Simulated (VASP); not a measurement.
# TiI2 (R-3m) in VASP: further runs

Runs on TiI2. Level: r2SCAN+U. Tasks: single point.

All numbers are computed with VASP 6.6.1; they aren't measurements. Logs are shortened: lines on timing, memory, paths and dates and some standing lists are left out, and cuts for length are marked.

### Step 1. The cell of the first run

The structure is trigonal, space group R-3m (No. 166). Conventional cell: a = 4.496 Å, b = 4.496 Å, c = 20.390 Å, α = 90.00°, β = 90.00°, γ = 120.00°. Ti (site symmetry -3m) has 6 I at 3.08 Å within 4.1 Å. I (site symmetry 3m) has 3 Ti at 3.08 Å and 12 I at 4.21 to 4.50 Å within 4.5 Å.

### Step 2. Single point, r2SCAN+U, collinear spin

POSCAR reads:

```
TiI2
1.0
    2.2479855100      1.2978750400      6.7965068500
   -2.2479855100      1.2978750400      6.7965068500
    0.0000000000     -2.5957500800      6.7965068500
Ti I
1 2
Direct
    0.0000000000      0.0000000000      0.0000000000
    0.2520000000      0.2520000000      0.2520000000
    0.7480000000      0.7480000000      0.7480000000
```

INCAR.step1 reads:

```
  ALGO = Normal
  EDIFF = 1E-4
  ENCUT = 520
  GGA = PE
  ISMEAR = 0
  ISPIN = 2
  LASPH = True
  LCHARG = False
  LDAU = True
  LDAUJ = 0.5 0
  LDAUL = 2 -1
  LDAUTYPE = 1
  LDAUU = 2.5 0
  LMAXMIX = 4
  LREAL = False
  LWAVE = True
  MAGMOM = 2 0 0
  NBANDS = 24
  NELM = 150
  PREC = Accurate
  SIGMA = 0.05
```

INCAR.step2 reads:

```
  ALGO = Normal
  EDIFF = 1E-7
  ENCUT = 520
  ISIF = 2
  ISMEAR = 0
  ISPIN = 2
  ISTART = 1
  LASPH = True
  LCHARG = False
  LDAU = True
  LDAUJ = 0.5 0
  LDAUL = 2 -1
  LDAUPRINT = 1
  LDAUTYPE = 1
  LDAUU = 2.5 0
  LMAXMIX = 4
  LMIXTAU = True
  LORBIT = 11
  LREAL = False
  LWAVE = False
  MAGMOM = 2 0 0
  METAGGA = R2SCAN
  NBANDS = 24
  NELM = 150
  PREC = Accurate
  SIGMA = 0.05
```

KPOINTS reads:

```
k-points
0
Gamma
  5 5 5
```

Potentials or basis: VASP PAW PBE potentials, release 64 (Ti_sv, I).

Run with:

```bash
$ cat potpaw_PBE.64/Ti_sv/POTCAR potpaw_PBE.64/I/POTCAR > POTCAR
$ cp INCAR.step1 INCAR
$ mpirun -np 1 vasp_std > vasp.out
$ cp INCAR.step2 INCAR
$ mpirun -np 1 vasp_std > vasp.out
```

OUTCAR:

```text
EDIFF = 1E-7
   ENCUT = 520
   ISIF = 2
   ISMEAR = 0
   ISPIN = 2
   ISTART = 1
   LASPH = True
   LORBIT = 11
   LREAL = False
   METAGGA = R2SCAN
   NELM = 150
   PREC = Accurate

 ion  position               nearest neighbor table
   1  0.000  0.000  0.000-   3 3.08   3 3.08   2 3.08   2 3.08   3 3.08   2 3.08
   2  0.252  0.252  0.252-   1 3.08   1 3.08   1 3.08
   3  0.748  0.748  0.748-   1 3.08   1 3.08   1 3.08

  LATTYP: Found a trigonal (rhomboedric) cell.
 ALAT       =     7.2753298093
 COS(alpha) =     0.8090535276

  Lattice vectors:

 A1 = (   2.2479855100,   1.2978750400,   6.7965068500)
 A2 = (  -2.2479855100,   1.2978750400,   6.7965068500)
 A3 = (   0.0000000000,  -2.5957500800,   6.7965068500)

Analysis of symmetry for initial positions (statically):
=====================================================================
 Subroutine PRICEL returns:
 Original cell was already a primitive cell.

 Routine SETGRP: Setting up the symmetry group for a
 trigonal (rhombohedral) supercell.

 Subroutine GETGRP returns: Found 12 space group operations
 (whereof 12 operations were pure point group operations)
 out of a pool of 12 trial point group operations.

The static configuration has the point symmetry D_3d.

Analysis of symmetry for dynamics (positions and initial velocities):
=====================================================================
 Subroutine PRICEL returns:
 Original cell was already a primitive cell.

 Routine SETGRP: Setting up the symmetry group for a
 trigonal (rhombohedral) supercell.

 Subroutine GETGRP returns: Found 12 space group operations
 (whereof 12 operations were pure point group operations)
 out of a pool of 12 trial point group operations.

The dynamic configuration has the point symmetry D_3d.

Analysis of structural, dynamic, and magnetic symmetry:
=====================================================================
 Subroutine PRICEL returns:
 Original cell was already a primitive cell.

 Routine SETGRP: Setting up the symmetry group for a
 trigonal (rhombohedral) supercell.

 Subroutine GETGRP returns: Found 12 space group operations
 (whereof 12 operations were pure point group operations)
[... 168 lines left out ...]
  o =  0.0515  v =  0.0000  0.0000  0.0000  0.0000  0.0000  0.0000 -0.7655 -0.0000  0.0000 -0.6434      0.0000  0.0000  0.0000  0.0000  0.0000  0.0000  0.0000  0.0000  0.0000  0.0000
  o =  0.0628  v =  0.7763  0.0000  0.0000  0.6304  0.0000  0.0000  0.0000  0.0000  0.0000  0.0000      0.0000  0.0000  0.0000  0.0000  0.0000  0.0000  0.0000  0.0000  0.0000  0.0000
  o =  0.0628  v =  0.0000 -0.6304 -0.0000  0.0000 -0.7763  0.0000  0.0000  0.0000  0.0000  0.0000      0.0000  0.0000  0.0000  0.0000  0.0000  0.0000  0.0000  0.0000  0.0000  0.0000
  o =  0.8397  v = -0.6304  0.0000 -0.0000  0.7763 -0.0000  0.0000  0.0000  0.0000  0.0000  0.0000      0.0000  0.0000  0.0000  0.0000  0.0000  0.0000  0.0000  0.0000  0.0000  0.0000
  o =  0.8397  v = -0.0000 -0.7763  0.0000  0.0000  0.6304  0.0000  0.0000  0.0000  0.0000  0.0000      0.0000  0.0000  0.0000  0.0000  0.0000  0.0000  0.0000  0.0000  0.0000  0.0000

 number of electron      25.9999999 magnetization       2.0000000

 Free energy of the ion-electron system (eV)
  ---------------------------------------------------
  ext. energy  EPLUGINS =         0.00000000
  ---------------------------------------------------
  free energy    TOTEN  =       -64.18058250 eV

  energy without entropy =      -64.18058250  energy(sigma->0) =      -64.18058250

 E-fermi :   2.9062     XC(G=0):  -8.3405

 val. band max:        2.5454959705   @ k =   0.4000   0.4000   0.0000
 cond. band min:       4.9139658624   @ k =   0.4000   0.4000   0.4000
 fundamental gap:      2.3684698919
 Fermi energy:         2.9062117046

 spin component 1

 k-point     1 :       0.0000    0.0000    0.0000
  band No.  band energies     occupation
      1     -56.5277      1.00000
      2     -31.9007      1.00000
      3     -31.8337      1.00000
      4     -31.8337      1.00000
      5     -10.4002      1.00000
      6      -9.7834      1.00000
[... 502 lines left out ...]
     23      10.2886      0.00000
     24      10.6675      0.00000
 Fermi energy:         2.9062117046

 spin component 2

 k-point     1 :       0.0000    0.0000    0.0000
  band No.  band energies     occupation
      1     -54.6371      1.00000
      2     -30.1115      1.00000
      3     -29.7698      1.00000
      4     -29.7698      1.00000
      5     -10.4019      1.00000
      6      -9.8009      1.00000
[... 502 lines left out ...]
     23      10.6784      0.00000
     24      10.8488      0.00000

------------------------ aborting loop because EDIFF is reached ----------------------------------------

  FORCE on cell =-STRESS in cart. coord.  units (eV):
  Direction    XX          YY          ZZ          XY          YZ          ZX
  --------------------------------------------------------------------------------------
  -------------------------------------------------------------------------------------
  Total       -2.2707702     -2.2707702     -1.1174962     -0.0000000      0.0000000     -0.0000000
  in kB      -30.5787949    -30.5787949    -15.0485005     -0.0000000      0.0000000     -0.0000000
  external PRESSURE =     -25.4020301 kB  Pullay stress =       0.0000000 kB

 VOLUME and BASIS-vectors are now :
 -----------------------------------------------------------------------------
  energy-cutoff  :      520.00
  volume of cell :      118.98
      direct lattice vectors                 reciprocal lattice vectors
     2.247985510  1.297875040  6.796506850     0.222421362  0.128415033  0.049044802
    -2.247985510  1.297875040  6.796506850    -0.222421362  0.128415033  0.049044802
     0.000000000 -2.595750080  6.796506850     0.000000000 -0.256830067  0.049044802

 POSITION                                       TOTAL-FORCE (eV/Angst)
 -----------------------------------------------------------------------------------
      0.00000      0.00000      0.00000         0.000000     -0.000000     -0.000000
      0.00000      0.00000      5.13816         0.000000      0.000000      0.458073
      0.00000      0.00000     15.25136         0.000000     -0.000000     -0.458073
 -----------------------------------------------------------------------------------
    total drift:                               -0.000000      0.000000     -0.000000

  FREE ENERGIE OF THE ION-ELECTRON SYSTEM (eV)
  ---------------------------------------------------
  free  energy   TOTEN  =       -64.1805824981 eV

  energy  without entropy=      -64.1805824981  energy(sigma->0) =      -64.18058250

 total charge

# of ion       s       p       d       tot
------------------------------------------
    1        2.090   6.010   1.925  10.024
    2        1.501   2.847   0.011   4.359
    3        1.501   2.847   0.011   4.359
--------------------------------------------------
tot          5.092  11.703   1.947  18.743

 magnetization (x)

# of ion       s       p       d       tot
------------------------------------------
    1        0.021   0.010   1.686   1.718
    2        0.001  -0.021   0.003  -0.017
    3        0.001  -0.021   0.003  -0.017
--------------------------------------------------
tot          0.023  -0.031   1.693   1.684
```

Wall time 9 min (1 thread of Intel Xeon 6975P-C (Granite Rapids), shared host); peak memory 0.61 GiB.

Results:

- Free energy: -64.1806 eV
- Pressure: -2.5 GPa
- Largest force: 0.458 eV/Å
- Band gap on the k mesh: 2.37 eV (least direct gap 2.56 eV)
- Net moment: 2.00 μB per cell
- Site moments: Ti +1.72; I -0.02 μB
- Valence electrons inside the program's atomic spheres: Ti 10.02; I 4.36

Forces in eV/Å, atoms in the order of the input:
```
Ti   0.000  0.000  0.000
I    0.000  0.000  0.458
I    0.000  0.000 -0.458
```

Eigenvalues of the final occupation matrices:
```
    site  spin  trace               eigenvalues
site 1 d     1   1.82  0.01 0.06 0.06 0.84 0.84
site 1 d     2   0.12  0.01 0.01 0.01 0.05 0.05
```

Caveat: the PAW data sets were made with another functional, which shifts forces and pressure a little; spin-orbit coupling is left out, which moves the levels of the heavy elements; an odd mesh through Γ misses points on the zone boundary, where band edges can lie.

### Step 3. Single point, r2SCAN+U, collinear spin, zero start

POSCAR is that of step 2.

Changes to INCAR.step1 since step 2:

```diff
@@ -16,3 +16,3 @@
   LWAVE = True
-  MAGMOM = 2 0 0
+  MAGMOM = 0 0 0
   NBANDS = 24
```

Changes to INCAR.step2 since step 2:

```diff
@@ -8,3 +8,3 @@
   LASPH = True
-  LCHARG = False
+  LCHARG = True
   LDAU = True
@@ -15,2 +15,3 @@
   LDAUU = 2.5 0
+  LELF = True
   LMAXMIX = 4
@@ -19,4 +20,5 @@
   LREAL = False
+  LVHAR = True
   LWAVE = False
-  MAGMOM = 2 0 0
+  MAGMOM = 0 0 0
   METAGGA = R2SCAN
```

KPOINTS is that of step 2.

Potentials or basis: VASP PAW PBE potentials, release 64 (Ti_sv, I).

Run with:

```bash
$ cat potpaw_PBE.64/Ti_sv/POTCAR potpaw_PBE.64/I/POTCAR > POTCAR
$ cp INCAR.step1 INCAR
$ mpirun -np 1 vasp_std > vasp.out
$ cp INCAR.step2 INCAR
$ mpirun -np 1 vasp_std > vasp.out
```

Run time: 12 min. Hardware: 1 thread of Intel Xeon 6975P-C (Granite Rapids), shared host; peak memory 0.63 GiB.

The run converged. Its results:

| Item | Value |
| --- | --- |
| Free energy | -64.1806 eV |
| Pressure | -2.5 GPa |
| Largest force | 0.458 eV/Å |
| Band gap on the k mesh | 2.37 eV (least direct gap 2.56 eV) |
| Net moment | -2.00 μB per cell |
| Site moments | Ti -1.72; I +0.02 μB |
| Valence electrons inside the program's atomic spheres | Ti 10.02; I 4.36 |

Forces on the atoms (eV/Å):
```
Ti   0.000  0.000  0.000
I    0.000  0.000  0.458
I    0.000  0.000 -0.458
```

Stress tensor (GPa, compression positive):
```
-3.06  0.00  0.00
 0.00 -3.06  0.00
 0.00  0.00 -1.50
```

Levels at points of the mesh, in eV from the valence-band top:
Spin up:
```tsv
k point	band 8	band 9	band 10	band 11	band 12	band 13	band 14	band 15	band 16	band 17
(0.00, 0.00, 0.00)	-2.10	-2.10	-1.28	-1.28	-0.85	3.26	4.07	4.07	4.09	4.21
```
Spin down:
| k point | band 10 | band 11 | band 12 | band 13 | band 14 | band 15 | band 16 | band 17 | band 18 | band 19 |
| --- | --- | --- | --- | --- | --- | --- | --- | --- | --- | --- |
| (0.00, 0.00, 0.00) | -1.27 | -1.27 | -0.84 | -0.61 | -0.61 | 2.49 | 3.52 | 3.56 | 3.56 | 4.21 |

Eigenvalues of the final occupation matrices:
```
    site  spin  trace               eigenvalues
site 1 d     1   0.12  0.01 0.01 0.01 0.05 0.05
site 1 d     2   1.82  0.01 0.06 0.06 0.84 0.84
```

Caveat: the PAW data sets were made with another functional, which shifts forces and pressure a little; spin-orbit coupling is left out, which moves the levels of the heavy elements; an odd mesh through Γ misses points on the zone boundary, where band edges can lie.
